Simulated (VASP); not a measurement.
# TbS (Fm-3m) in VASP: notebook

The runs below take TbS through single point, with LDA+U.

All numbers are computed with VASP 6.6.1; they aren't measurements. Logs are shortened: lines on timing, memory, paths and dates and some standing lists are left out, and cuts for length are marked.

## 1. The structure

It takes space group Fm-3m (No. 225, cubic). Conventional cell: a = 5.516 Å, b = 5.516 Å, c = 5.516 Å, α = 90.00°, β = 90.00°, γ = 90.00°. Tb (site symmetry m-3m) is surrounded by 6 S at 2.76 Å. Around S (site symmetry m-3m) lie 6 Tb at 2.76 Å.

The cell comes from a database or a generator and needn't be the stable form of this composition.

## 2. Single point, LDA+U, collinear spin, twin_end start

Contents of INCAR:

```
PREC     = Accurate       # precision mode
ENCUT    = 520            # plane-wave cutoff, eV
EDIFF    = 1E-6           # SCF threshold, eV
ISMEAR   = 0              # smearing method
SIGMA    = 0.05           # smearing width, eV
LREAL    = F              # projectors in reciprocal space
LASPH    = T              # aspherical terms in the spheres
NELM     = 150            # most SCF steps
ALGO     = Normal         # electronic algorithm
ISIF     = 2              # what is computed and relaxed
LWAVE    = F              # write WAVECAR
LCHARG   = T              # write CHGCAR
ISPIN    = 2              # spin polarisation
MAGMOM   = 2.73 -0.02     # initial moments
LORBIT   = 11             # projections on sites
LMAXMIX  = 6              # l up to which the mixer works
LDAU     = T              # DFT+U
LDAUTYPE = 1            
LDAUL    = 3 -1           # shell
LDAUU    = 2 0            # U, eV
LDAUJ    = 0.7 0        
LDAUPRINT= 1            
GGA      = CA             # functional
LELF     = T              # ELF
LVHAR    = T            
NBANDS   = 24             # bands
```

Contents of KPOINTS:

```
regular mesh
0
Gamma
  6 6 6
```

Contents of POSCAR:

```
TbS
1.0
    0.0000000000      2.7579998500      2.7579998500
    2.7579998500      0.0000000000      2.7579998500
    2.7579998500      2.7579998500      0.0000000000
Tb S
1 1
Direct
    0.5000000000      0.5000000000      0.5000000000
    0.0000000000      0.0000000000      0.0000000000
```

Potentials or basis: VASP PAW PBE potentials, release 64 (Tb, S).

The run is started by

```
cat potpaw_PBE.64/Tb/POTCAR potpaw_PBE.64/S/POTCAR > POTCAR
mpirun -np 1 vasp_std > vasp.out
```

OUTCAR:

```text
PREC = Accurate
   ENCUT = 520
   EDIFF = 1E-6
   ISMEAR = 0
   LREAL = F
   LASPH = T
   NELM = 150
   ISIF = 2
   ISPIN = 2
   LORBIT = 11
   GGA = CA

 ion  position               nearest neighbor table
   1  0.500  0.500  0.500-   2 2.76   2 2.76   2 2.76   2 2.76   2 2.76   2 2.76
   2  0.000  0.000  0.000-   1 2.76   1 2.76   1 2.76   1 2.76   1 2.76   1 2.76

  LATTYP: Found a face centered cubic cell.
 ALAT       =     5.5159997000

  Lattice vectors:

 A1 = (   0.0000000000,   2.7579998500,   2.7579998500)
 A2 = (   2.7579998500,   0.0000000000,   2.7579998500)
 A3 = (   2.7579998500,   2.7579998500,   0.0000000000)

Analysis of symmetry for initial positions (statically):
=====================================================================
 Subroutine PRICEL returns:
 Original cell was already a primitive cell.

 Routine SETGRP: Setting up the symmetry group for a
 face centered cubic supercell.

 Subroutine GETGRP returns: Found 48 space group operations
 (whereof 48 operations were pure point group operations)
 out of a pool of 48 trial point group operations.

The static configuration has the point symmetry O_h .

Analysis of symmetry for dynamics (positions and initial velocities):
=====================================================================
 Subroutine PRICEL returns:
 Original cell was already a primitive cell.

 Routine SETGRP: Setting up the symmetry group for a
 face centered cubic supercell.

 Subroutine GETGRP returns: Found 48 space group operations
 (whereof 48 operations were pure point group operations)
 out of a pool of 48 trial point group operations.

The dynamic configuration has the point symmetry O_h .

Analysis of structural, dynamic, and magnetic symmetry:
=====================================================================
 Subroutine PRICEL returns:
 Original cell was already a primitive cell.

 Routine SETGRP: Setting up the symmetry group for a
 face centered cubic supercell.

 Subroutine GETGRP returns: Found 48 space group operations
 (whereof 48 operations were pure point group operations)
 out of a pool of 48 trial point group operations.

The overall configuration has the point symmetry O_h .

 Subroutine INISYM returns: Found 48 space group operations
 (whereof 48 operations are pure point group operations),
 and found     1 'primitive' translations

----------------------------------------------------------------------------------------

                                     Primitive cell

  volume of cell :      41.9578

  direct lattice vectors                    reciprocal lattice vectors
     0.000000000  2.757999850  2.757999850    -0.181290800  0.181290800  0.181290800
     2.757999850  0.000000000  2.757999850     0.181290800 -0.181290800  0.181290800
     2.757999850  2.757999850  0.000000000     0.181290800  0.181290800 -0.181290800

  length of vectors
     3.900400793  3.900400793  3.900400793     0.314004877  0.314004877  0.314004877

  position of ions in fractional coordinates (direct lattice)
[... 120 lines left out ...]
 -0.0000  0.9849 -0.0000  0.0000  0.0000 -0.0000 -0.0000
  0.0001 -0.0000  0.9869  0.0000 -0.0000  0.0000  0.0000
 -0.0000  0.0000  0.0000  0.9870  0.0000  0.0000  0.0000
  0.0000  0.0000 -0.0000  0.0000  0.9869 -0.0000 -0.0001
  0.0000 -0.0000  0.0000  0.0000 -0.0000  0.9868 -0.0000
 -0.0000 -0.0000  0.0000  0.0000 -0.0001 -0.0000  0.9869

spin component  2

  0.0683  0.0000  0.0478  0.0000  0.0000 -0.0000 -0.0000
  0.0000  0.9532  0.0000 -0.0000 -0.0000  0.0000  0.0000
  0.0478  0.0000  0.0436  0.0000 -0.0000  0.0000 -0.0000
  0.0000 -0.0000  0.0000  0.1053  0.0000  0.0000 -0.0000
  0.0000 -0.0000 -0.0000  0.0000  0.0436 -0.0000 -0.0478
 -0.0000  0.0000  0.0000  0.0000 -0.0000  0.0065 -0.0000
 -0.0000  0.0000 -0.0000 -0.0000 -0.0478 -0.0000  0.0683

 occupancies and eigenvectors

  o =  0.0065  v =  0.0000  0.0000  0.0000  0.0000  0.0000  0.0000  0.0000  0.0000 -0.0000 -0.0000 -0.0000 -0.0786  0.9951 -0.0608      0.0000  0.0000  0.0000  0.0000  0.0000  0.0000  0.0000  0.0000  0.0000  0.0000  0.0000  0.0000  0.0000  0.0000
  o =  0.0065  v =  0.0000  0.0000  0.0000  0.0000  0.0000  0.0000  0.0000 -0.6124  0.0000  0.7906  0.0000  0.0000 -0.0000 -0.0000      0.0000  0.0000  0.0000  0.0000  0.0000  0.0000  0.0000  0.0000  0.0000  0.0000  0.0000  0.0000  0.0000  0.0000
  o =  0.0065  v =  0.0000  0.0000  0.0000  0.0000  0.0000  0.0000  0.0000  0.0000 -0.0000 -0.0000 -0.0000 -0.7867 -0.0994 -0.6093      0.0000  0.0000  0.0000  0.0000  0.0000  0.0000  0.0000  0.0000  0.0000  0.0000  0.0000  0.0000  0.0000  0.0000
  o =  0.1053  v =  0.0000  0.0000  0.0000  0.0000  0.0000  0.0000  0.0000 -0.7906  0.0000 -0.6124 -0.0000 -0.0000  0.0000  0.0000      0.0000  0.0000  0.0000  0.0000  0.0000  0.0000  0.0000  0.0000  0.0000  0.0000  0.0000  0.0000  0.0000  0.0000
  o =  0.1053  v =  0.0000  0.0000  0.0000  0.0000  0.0000  0.0000  0.0000  0.0000  0.0000  0.0000  0.0811 -0.6104 -0.0000  0.7880      0.0000  0.0000  0.0000  0.0000  0.0000  0.0000  0.0000  0.0000  0.0000  0.0000  0.0000  0.0000  0.0000  0.0000
  o =  0.1053  v =  0.0000  0.0000  0.0000  0.0000  0.0000  0.0000  0.0000  0.0000 -0.0000 -0.0000  0.9967  0.0497  0.0000 -0.0641      0.0000  0.0000  0.0000  0.0000  0.0000  0.0000  0.0000  0.0000  0.0000  0.0000  0.0000  0.0000  0.0000  0.0000
  o =  0.9532  v =  0.0000  0.0000  0.0000  0.0000  0.0000  0.0000  0.0000  0.0000  1.0000 -0.0000  0.0000  0.0000  0.0000 -0.0000      0.0000  0.0000  0.0000  0.0000  0.0000  0.0000  0.0000  0.0000  0.0000  0.0000  0.0000  0.0000  0.0000  0.0000
  o =  0.9849  v = -0.0000 -1.0000  0.0000 -0.0000  0.0000 -0.0000 -0.0000  0.0000  0.0000  0.0000  0.0000  0.0000  0.0000  0.0000      0.0000  0.0000  0.0000  0.0000  0.0000  0.0000  0.0000  0.0000  0.0000  0.0000  0.0000  0.0000  0.0000  0.0000
  o =  0.9868  v = -0.6124  0.0000  0.7906 -0.0000 -0.0003 -0.0001 -0.0002  0.0000  0.0000  0.0000  0.0000  0.0000  0.0000  0.0000      0.0000  0.0000  0.0000  0.0000  0.0000  0.0000  0.0000  0.0000  0.0000  0.0000  0.0000  0.0000  0.0000  0.0000
  o =  0.9868  v = -0.0001 -0.0000  0.0001  0.0000  0.5852 -0.6724  0.4533  0.0000  0.0000  0.0000  0.0000  0.0000  0.0000  0.0000      0.0000  0.0000  0.0000  0.0000  0.0000  0.0000  0.0000  0.0000  0.0000  0.0000  0.0000  0.0000  0.0000  0.0000
  o =  0.9868  v = -0.0002 -0.0000  0.0003 -0.0000  0.5316  0.7402  0.4118  0.0000  0.0000  0.0000  0.0000  0.0000  0.0000  0.0000      0.0000  0.0000  0.0000  0.0000  0.0000  0.0000  0.0000  0.0000  0.0000  0.0000  0.0000  0.0000  0.0000  0.0000
  o =  0.9870  v =  0.0001 -0.0000  0.0001  0.9940 -0.0670  0.0000  0.0865  0.0000  0.0000  0.0000  0.0000  0.0000  0.0000  0.0000      0.0000  0.0000  0.0000  0.0000  0.0000  0.0000  0.0000  0.0000  0.0000  0.0000  0.0000  0.0000  0.0000  0.0000
  o =  0.9870  v =  0.7906  0.0000  0.6124 -0.0005 -0.0016  0.0000  0.0021  0.0000  0.0000  0.0000  0.0000  0.0000  0.0000  0.0000      0.0000  0.0000  0.0000  0.0000  0.0000  0.0000  0.0000  0.0000  0.0000  0.0000  0.0000  0.0000  0.0000  0.0000
  o =  0.9870  v = -0.0021 -0.0000 -0.0017 -0.1094 -0.6087 -0.0000  0.7858  0.0000  0.0000  0.0000  0.0000  0.0000  0.0000  0.0000      0.0000  0.0000  0.0000  0.0000  0.0000  0.0000  0.0000  0.0000  0.0000  0.0000  0.0000  0.0000  0.0000  0.0000

 number of electron      24.9999985 magnetization       5.6957362

 Free energy of the ion-electron system (eV)
  ---------------------------------------------------
  ext. energy  EPLUGINS =         0.00000000
  ---------------------------------------------------
  free energy    TOTEN  =       -18.55871489 eV

  energy without entropy =      -18.55233468  energy(sigma->0) =      -18.55552478

 E-fermi :   5.8257     XC(G=0): -11.1853

 val. band max:        5.8221051389   @ k =   0.5000   0.1667   0.0000
 cond. band min:       5.8337199051   @ k =  -0.3333   0.3333   0.1667
 fundamental gap:      0.0116147662
 Fermi energy:         5.8257061961

 spin component 1

 k-point     1 :       0.0000    0.0000    0.0000
  band No.  band energies     occupation
      1     -40.0748      1.00000
      2     -16.8333      1.00000
      3     -16.8333      1.00000
      4     -16.8333      1.00000
      5      -8.8459      1.00000
      6       0.6721      1.00000
[... 421 lines left out ...]
     23      16.2927      0.00000
     24      16.7922      0.00000
 Fermi energy:         5.8257061961

 spin component 2

 k-point     1 :       0.0000    0.0000    0.0000
  band No.  band energies     occupation
      1     -37.7735      1.00000
      2     -15.1531      1.00000
      3     -15.1531      1.00000
      4     -15.1531      1.00000
      5      -8.8014      1.00000
      6       2.5669      1.00000
[... 421 lines left out ...]
     23      16.8124      0.00000
     24      17.2332      0.00000

------------------------ aborting loop because EDIFF is reached ----------------------------------------

  FORCE on cell =-STRESS in cart. coord.  units (eV):
  Direction    XX          YY          ZZ          XY          YZ          ZX
  --------------------------------------------------------------------------------------
  -------------------------------------------------------------------------------------
  Total       -0.5740735     -0.5740735     -0.5740735      0.0000000      0.0000000     -0.0000000
  in kB      -21.9212540    -21.9212540    -21.9212540      0.0000000      0.0000000     -0.0000000
  external PRESSURE =     -21.9212540 kB  Pullay stress =       0.0000000 kB

 VOLUME and BASIS-vectors are now :
 -----------------------------------------------------------------------------
  energy-cutoff  :      520.00
  volume of cell :       41.96
      direct lattice vectors                 reciprocal lattice vectors
     0.000000000  2.757999850  2.757999850    -0.181290800  0.181290800  0.181290800
     2.757999850  0.000000000  2.757999850     0.181290800 -0.181290800  0.181290800
     2.757999850  2.757999850  0.000000000     0.181290800  0.181290800 -0.181290800

 POSITION                                       TOTAL-FORCE (eV/Angst)
 -----------------------------------------------------------------------------------
      2.75800      2.75800      2.75800         0.000000     -0.000000     -0.000000
      0.00000      0.00000      0.00000         0.000000      0.000000      0.000000
 -----------------------------------------------------------------------------------
    total drift:                                0.000000     -0.000000      0.000000

  FREE ENERGIE OF THE ION-ELECTRON SYSTEM (eV)
  ---------------------------------------------------
  free  energy   TOTEN  =       -18.5587148867 eV

  energy  without entropy=      -18.5523346811  energy(sigma->0) =      -18.55552478

 total charge

# of ion       s       p       d       f       tot
--------------------------------------------------
    1        2.021   5.628   0.531   8.188  16.367
    2        1.307   2.441   0.000   0.000   3.747
--------------------------------------------------
tot          3.327   8.069   0.531   8.188  20.114

 magnetization (x)

# of ion       s       p       d       f       tot
--------------------------------------------------
    1       -0.004  -0.046   0.034   5.614   5.599
    2       -0.003  -0.014   0.000   0.000  -0.017
--------------------------------------------------
tot         -0.007  -0.060   0.034   5.614   5.582
```

Run time: 67 s. Hardware: 1 thread of AMD EPYC 7R13 (Zen 3), shared host; peak memory 0.15 GiB.

What came out:

```yaml
Free_energy: -18.5587 eV
Pressure: -2.2 GPa
Band_gap_on_the_k_mesh: none (metal or under the smearing width)
Net_moment: 5.70 μB per cell
Site_moments: Tb +5.60; S -0.02 μB
Valence_electrons_inside_the_program's_atomic_spheres: Tb 16.37; S 3.75
```

Eigenvalues of the final occupation matrices:
| site | spin | trace | eigenvalues |
| --- | --- | --- | --- |
| site 1 f | 1 | 6.91 | 0.98 0.99 0.99 0.99 0.99 0.99 0.99 |
| site 1 f | 2 | 1.29 | 0.01 0.01 0.01 0.11 0.11 0.11 0.95 |

Caveat: the magnetic or orbital state may not be the lowest; the PAW data sets were made with another functional, which shifts forces and pressure a little; spin-orbit coupling is left out, which moves the levels of the heavy elements. The state reached can hang on the start; a lower one may exist.

## 3. Single point, LDA+U, collinear spin, twin_end start

Contents of INCAR:

```
SYSTEM = TbS
  PREC = Accurate
  ENCUT = 520
  EDIFF = 1E-7
  ISMEAR = 0
  SIGMA = 0.05
  LREAL = .FALSE.
  LASPH = .TRUE.
  NELM = 150
  ALGO = Normal
  ISIF = 2
  LWAVE = .FALSE.
  LCHARG = .FALSE.
  ISPIN = 2
  MAGMOM = 6.39 0.01
  LORBIT = 11
  NUPDOWN = 6.0
  LMAXMIX = 6
  LDAU = .TRUE.
  LDAUTYPE = 1
  LDAUL = 3 -1
  LDAUU = 2 0
  LDAUJ = 0.7 0
  LDAUPRINT = 1
  GGA = CA
  NBANDS = 24
```

Contents of KPOINTS:

```
regular mesh
0
G
  6 6 6
  0 0 0
```

POSCAR is that of step 2.

Potentials or basis: VASP PAW PBE potentials, release 64 (Tb, S).

The run is started by

```
cat potpaw_PBE.64/Tb/POTCAR potpaw_PBE.64/S/POTCAR > POTCAR
mpirun -np 1 vasp_std > vasp.out
```

Run time: 2.6 min. Hardware: 1 thread of AMD EPYC 7R13 (Zen 3), shared host; peak memory 0.16 GiB.

It converged, with:

* Free energy: -18.3436 eV
* Pressure: -2.6 GPa
* Net moment: 6.00 μB per cell
* Site moments: Tb +5.72; S -0.00 μB
* Valence electrons inside the program's atomic spheres: Tb 16.35; S 3.75

Eigenvalues of the final occupation matrices:
| site | spin | trace | eigenvalues |
| --- | --- | --- | --- |
| site 1 f | 1 | 6.91 | 0.99 0.99 0.99 0.99 0.99 0.99 0.99 |
| site 1 f | 2 | 1.25 | 0.00 0.01 0.01 0.01 0.40 0.40 0.40 |

Caveat: the magnetic or orbital state may not be the lowest; the PAW data sets were made with another functional, which shifts forces and pressure a little; spin-orbit coupling is left out, which moves the levels of the heavy elements; the total moment is fixed, so each spin has its own Fermi level.
